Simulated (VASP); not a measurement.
Consider the following.

```
CELL_PARAMETERS angstrom
      4.24096     0.00000     0.00000
      0.00000     4.24096     0.00000
      0.00000     0.00000     2.82154
ATOMIC_POSITIONS crystal
  Cr 0.00000 0.00000 0.00000
  Cr 0.50000 0.50000 0.50000
  O  0.30166 0.30166 0.00000
  O  0.80166 0.19834 0.50000
  O  0.19834 0.80166 0.50000
  O  0.69834 0.69834 0.00000
```
Starting moments (μB, in the order of the record's atoms Cr Cr O O O O): 2.1 2.1 -0.1 -0.1 -0.1 -0.1.

Method: PBEsol GGA, VASP's PBE PAW potentials (set 64) (plane waves; VASP). Settings: 620 eV cut-off, 7×7×11 Γ-centred mesh, first-order Methfessel-Paxton smearing of 0.10 eV, potentials Cr_pv O.

Energy and stress use the plane-wave basis of the starting cell.

The ions, cell shape and volume at an external pressure of 45.0 GPa are relaxed. Give the cell that the relaxation ends in.

```
CELL_PARAMETERS angstrom
      4.18575     0.00000     0.00000
      0.00000     4.18575     0.00000
      0.00000     0.00000     2.79773
ATOMIC_POSITIONS crystal
  Cr 0.00000 0.00000 0.00000
  Cr 0.50000 0.50000 0.50000
  O  0.30147 0.30147 0.00000
  O  0.80147 0.19853 0.50000
  O  0.19853 0.80147 0.50000
  O  0.69853 0.69853 0.00000
```
Space group P4_2/mnm (136), at a tolerance of 0.03 Å. The cell ends with 4.00 μB, on the sites 1.98 1.98 -0.02 -0.02 -0.02 -0.02 μB.

How do energy and volume change from the first to the last step?

The energy (σ→0) changes by +66.9 meV/atom and the volume by -3.4 %, in 9 ionic steps.

| step | E(σ→0) (eV) | max force (eV/Å) | pressure (GPa) | volume (Å³) |
|---|---|---|---|---|
| 1 | -52.6027 | 0.018 | 30.10 | 50.75 |
| 2 | -50.6404 | 0.339 | 88.13 | 45.19 |
| 3 | -52.2130 | 0.076 | 44.48 | 49.06 |
| 4 | -52.1985 | 0.079 | 44.92 | 49.01 |
| 5 | -52.1889 | 0.081 | 45.33 | 48.98 |
| 6 | -52.1800 | 0.088 | 45.32 | 48.94 |
| 7 | -52.1834 | 0.034 | 45.28 | 48.95 |
| 8 | -52.2059 | 0.014 | 44.55 | 49.03 |
| 9 | -52.2013 | 0.018 | 44.73 | 49.02 |

The compound is CrO2 in the rutile structure. This run relaxes it under an external pressure of 45 GPa. Symmetry was kept, so distortions that lower it aren't found.
